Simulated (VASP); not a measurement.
All values below come from PBE GGA, VASP's PBE PAW potentials (set 64) (plane waves; VASP).

A VASP calculation is set up with these files.

File KPOINTS:
```
Automatic mesh
0
Gamma
7 7 7
0 0 0
```

**POSCAR**
```
Li2Se
1
    0.0000000000     2.8075399757     2.8075399757
    2.8075399757     0.0000000000     2.8075399757
    2.8075399757     2.8075399757     0.0000000000
Li Se
2 1
Direct
  0.2500000000   0.2500000000   0.2500000000
  0.7500000000   0.7500000000   0.7500000000
  0.0000000000   0.0000000000   0.0000000000
```

INCAR:
```
ALGO  =  Normal
EDIFF  =  1E-6
EDIFFG  =  -0.02
ENCUT  =  620
GGA  =  PE
IBRION  =  2
ISIF  =  3
ISMEAR  =  0
LASPH  =  .TRUE.
LCHARG  =  .FALSE.
LMAXMIX  =  4
LREAL  =  .FALSE.
LWAVE  =  .FALSE.
NELM  =  100
NSW  =  40
PREC  =  Accurate
PSTRESS  =  100
SIGMA  =  0.05
SYSTEM  =  Li2Se
```

POTCAR, in this order: Li_sv Se (PBE.64 set). Program: vasp_std.

What VASP printed:

OSZICAR:
```
       N       E                     dE             d eps       ncg     rms          rms(c)
DAV:   1     0.436239043445E+02    0.43624E+02   -0.65790E+03   400   0.138E+03
DAV:   2    -0.458849754859E+01   -0.48212E+02   -0.45998E+02   484   0.216E+02
DAV:   3    -0.108523947738E+02   -0.62639E+01   -0.62438E+01   706   0.583E+01
DAV:   4    -0.110333775548E+02   -0.18098E+00   -0.18077E+00   540   0.122E+01
DAV:   5    -0.110362310140E+02   -0.28535E-02   -0.28533E-02   590   0.141E+00    0.297E+00
DAV:   6    -0.108749092480E+02    0.16132E+00   -0.25543E-01   436   0.234E+00    0.192E+00
DAV:   7    -0.108575705945E+02    0.17339E-01   -0.15038E-01   542   0.197E+00    0.764E-01
DAV:   8    -0.108631420493E+02   -0.55715E-02   -0.17910E-02   494   0.974E-01    0.196E-01
DAV:   9    -0.108631890930E+02   -0.47044E-04   -0.86490E-04   550   0.179E-01    0.827E-02
DAV:  10    -0.108633671739E+02   -0.17808E-03   -0.33862E-04   444   0.126E-01    0.286E-02
DAV:  11    -0.108633696680E+02   -0.24941E-05   -0.14273E-05   532   0.323E-02    0.874E-03
DAV:  12    -0.108633728886E+02   -0.32207E-05   -0.33868E-06   454   0.145E-02    0.565E-03
DAV:  13    -0.108633730555E+02   -0.16692E-06   -0.25044E-07   288   0.410E-03
   1 F= -.81009050E+01 E0= -.81009050E+01  d E =-.810091E+01
```

File OUTCAR:
```
------------------------ aborting loop because EDIFF is reached ----------------------------------------
  FORCE on cell =-STRESS in cart. coord.  units (eV):
  Direction    XX          YY          ZZ          XY          YZ          ZX
  --------------------------------------------------------------------------------------
  Total        2.7662104      2.7662104      2.7662104      0.0000000      0.0000000      0.0000000
  in kB      100.1354730    100.1354730    100.1354730      0.0000000      0.0000000      0.0000000
  external PRESSURE =       0.1354730 kB  Pullay stress =     100.0000000 kB
  volume of cell :       44.26
      direct lattice vectors                 reciprocal lattice vectors
     0.000000000  2.807539976  2.807539976    -0.178091854  0.178091854  0.178091854
     2.807539976  0.000000000  2.807539976     0.178091854 -0.178091854  0.178091854
     2.807539976  2.807539976  0.000000000     0.178091854  0.178091854 -0.178091854
 POSITION                                       TOTAL-FORCE (eV/Angst)
 -----------------------------------------------------------------------------------
      1.40377      1.40377      1.40377        -0.000000     -0.000000     -0.000000
      4.21131      4.21131      4.21131         0.000000      0.000000      0.000000
      0.00000      0.00000      0.00000        -0.000000     -0.000000      0.000000
 -----------------------------------------------------------------------------------
    total drift:                               -0.000000     -0.000000      0.000000
  FREE ENERGIE OF THE ION-ELECTRON SYSTEM (eV)
  ---------------------------------------------------
  free  energy   TOTEN  =       -10.8633730555 eV

  energy  without entropy=      -10.8633730555  energy(sigma->0) =      -10.86337306
  enthalpy is  TOTEN    =        -8.1009050324 eV   P V=        2.7624680231

 reached required accuracy - stopping structural energy minimisation
```
(Selected blocks of OUTCAR.)

File OUTCAR:
```
 val. band max:        2.2883637815   @ k =   0.0000   0.0000   0.0000

 cond. band min:       5.1999612485   @ k =   0.4286   0.4286   0.0000


 Fermi energy:         2.5291507864

 k-point     1 :       0.0000    0.0000    0.0000
  band No.  band energies     occupation
      1     -42.1902      2.00000
      2     -42.1364      2.00000
      3      -9.7138      2.00000
      4       2.2884      2.00000
      5       2.2884      2.00000
      6       2.2884      2.00000
      7       6.6131      0.00000
      8       7.9566      0.00000
      9       7.9566      0.00000
     10       7.9566      0.00000

 k-point     2 :       0.1429    0.0000    0.0000
  band No.  band energies     occupation
      1     -42.1874      2.00000
      2     -42.1391      2.00000
      3      -9.6250      2.00000
      4       1.2789      2.00000
      5       2.1252      2.00000
      6       2.1252      2.00000
      7       7.1615      0.00000
      8       8.3106      0.00000
      9       8.3106      0.00000
     10       8.7302      0.00000

 k-point     3 :       0.2857    0.0000    0.0000
  band No.  band energies     occupation
      1     -42.1795      2.00000
      2     -42.1461      2.00000
      3      -9.4068      2.00000
      4      -0.2688      2.00000
      5       1.8173      2.00000
      6       1.8173      2.00000
      7       7.7670      0.00000
      8       8.5891      0.00000
      9       8.5891      0.00000
     10      10.2197      0.00000

 k-point     4 :       0.4286    0.0000    0.0000
  band No.  band energies     occupation
      1     -42.1683      2.00000
      2     -42.1563      2.00000
      3      -9.2082      2.00000
      4      -1.2369      2.00000
      5       1.6114      2.00000
      6       1.6114      2.00000
      7       8.2113      0.00000
      8       8.3463      0.00000
      9       8.3463      0.00000
     10      10.9965      0.00000

 k-point     5 :       0.1429    0.1429    0.0000
...
```

The compound is Li2Se in the antifluorite structure. It was relaxed first under an external pressure of 10 GPa.
